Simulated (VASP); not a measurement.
VASP input:

File KPOINTS:
```
Automatic mesh
0
Gamma
10 10 6
0 0 0
```

**INCAR**
```
SYSTEM = Zr
PREC = Accurate
ENCUT = 400
EDIFF = 1E-6
NELM = 100
ALGO = Normal
LREAL = .FALSE.
LASPH = .TRUE.
ISMEAR = 1
SIGMA = 0.1
LMAXMIX = 4
LWAVE = .FALSE.
LCHARG = .FALSE.
ISIF = 2
METAGGA = R2SCAN
LEPSILON = .TRUE.
```

POSCAR:
```
Zr
1
    1.6150000000    -2.7972620000     0.0000000000
    1.6150000000     2.7972620000     0.0000000000
    0.0000000000     0.0000000000     5.1500000000
Zr
2
Direct
  0.3333330000   0.6666670000   0.2500000000
  0.6666670000   0.3333330000   0.7500000000
```

POTCAR, in this order: Zr_sv (PBE.64 set). Program: vasp_std.

### Question
Does this input run properly? What does VASP do?

### Answer
There is a fault: LEPSILON was set with a meta-GGA. VASP stops with an error: You have switched on METAGGA and linear-response routines. This combination is currently not supported. If you have selected LEPSILON=.TRUE., you can try using LCALCEPS=.TRUE. instead. In all other cases, VASP will stop. SOOO sorry... ----> I REFUSE TO CONTINUE WITH THIS SICK JOB ... BYE!!! <----

**standard output**
```
 POSCAR found type information on POSCAR Zr
 POSCAR found :  1 types and       2 ions
 Reading from existing POTCAR
 Reading from existing POTCAR

 -----------------------------------------------------------------------------
|                                                                             |
|               ----> ADVICE to this user running VASP <----                  |
|                                                                             |
|     You enforced a specific xc type in the INCAR file but a different       |
|     type was found in the POTCAR file.                                      |
|     I HOPE YOU KNOW WHAT YOU ARE DOING!                                     |
|                                                                             |
 -----------------------------------------------------------------------------

 LDA part: xc-table for (None), standard interpolation
 POSCAR, INCAR and KPOINTS ok, starting setup
 WAVECAR not read
 entering main loop
       N       E                     dE             d eps       ncg     rms          rms(c)
DAV:   1     0.148353044444E+03    0.14835E+03   -0.12340E+04  1792   0.127E+03
DAV:   2    -0.431447770532E+02   -0.19150E+03   -0.18985E+03  2264   0.382E+02
DAV:   3    -0.585883423098E+02   -0.15444E+02   -0.15379E+02  3456   0.730E+01
DAV:   4    -0.589178313839E+02   -0.32949E+00   -0.32923E+00  1880   0.126E+01
DAV:   5    -0.589318240220E+02   -0.13993E-01   -0.13989E-01  2832   0.160E+00    0.181E+01
DAV:   6    -0.455487559856E+02    0.13383E+02   -0.13291E+01  2240   0.229E+01    0.433E+00
DAV:   7    -0.454723242724E+02    0.76432E-01   -0.32706E-01  2112   0.518E+00    0.140E+00
DAV:   8    -0.454870731560E+02   -0.14749E-01   -0.15030E-01  3040   0.324E+00    0.875E-01
DAV:   9    -0.454986865300E+02   -0.11613E-01   -0.27386E-02  2656   0.151E+00    0.574E-01
DAV:  10    -0.454970787555E+02    0.16078E-02   -0.62269E-03  1968   0.734E-01    0.454E-02
DAV:  11    -0.454970744202E+02    0.43353E-05   -0.50292E-04  2920   0.174E-01    0.362E-02
DAV:  12    -0.454970752710E+02   -0.85087E-06   -0.23835E-05  2248   0.484E-02    0.949E-03
DAV:  13    -0.454970765718E+02   -0.13007E-05   -0.90571E-07  1464   0.861E-03    0.370E-03
DAV:  14    -0.454970776760E+02   -0.11043E-05   -0.64724E-07  1104   0.802E-03    0.315E-04
DAV:  15    -0.454970780301E+02   -0.35405E-06   -0.21102E-07  1168   0.386E-03
   1 F= -.45497078E+02 E0= -.45496492E+02  d E =-.175731E-02

 -----------------------------------------------------------------------------
|                                                                             |
|     EEEEEEE  RRRRRR   RRRRRR   OOOOOOO  RRRRRR      ###     ###     ###     |
|     E        R     R  R     R  O     O  R     R     ###     ###     ###     |
|     E        R     R  R     R  O     O  R     R     ###     ###     ###     |
|     EEEEE    RRRRRR   RRRRRR   O     O  RRRRRR       #       #       #      |
|     E        R   R    R   R    O     O  R   R                               |
|     E        R    R   R    R   O     O  R    R      ###     ###     ###     |
|     EEEEEEE  R     R  R     R  OOOOOOO  R     R     ###     ###     ###     |
|                                                                             |
|     You have switched on METAGGA and linear-response routines. This         |
|     combination is currently not supported. If you have selected            |
|     LEPSILON=.TRUE., you can try using LCALCEPS=.TRUE. instead. In all      |
|     other cases, VASP will stop. SOOO sorry...                              |
|                                                                             |
|       ---->  I REFUSE TO CONTINUE WITH THIS SICK JOB ... BYE!!! <----       |
|                                                                             |
 -----------------------------------------------------------------------------
```

To mend it, take LEPSILON out: Zr is a metal, which has no finite static dielectric constant, so neither LEPSILON nor LCALCEPS makes sense here. For an insulator, use a GGA with LEPSILON, or finite fields (LCALCEPS) with the meta-GGA. The plain static run on this cell (PBE GGA, plane waves, VASP's PBE PAW potentials (set 64)) converges, and its OSZICAR ends with
```
   1 F= -.17040495E+02 E0= -.17040747E+02  d E =0.755184E-03
```

The compound is Zr in the hcp structure. The cell was not relaxed at this level.
